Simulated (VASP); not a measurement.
A 63-atom supercell of GaP (zinc blende) holds Ga vacancy in charge state -2. It is relaxed twice, with the total moment held at 1 and at 3 μB. Computed with PBE GGA, VASP's PBE PAW potentials (set 64) (plane waves; VASP). Settings: PREC = Normal, LREAL = Auto, ISYM = 0, NELECT = 255.0, EDIFF = 1E-5, 400 eV cut-off, 1×1×1 Γ-centred mesh, Gaussian smearing of 0.050 eV, potentials Ga P.

The cell is charged, with a uniform compensating background. The supercell is sampled at Γ alone, which is coarse: total energies, pressure and levels can be off, energies of defects by several tenths of an eV.

Task: Which spin state lies lower, and by how much?

Result: The state with 1 μB lies lower, by 1.16 eV. To reach 3 μB, an electron has to go up into a spread-out state at the conduction-band edge, so the difference is largely the cost of an excitation across the gap, which PBE underestimates, and not a splitting between two states of the vacancy's own orbitals.

The cell is a supercell with a defect, built from GaP (zinc blende).
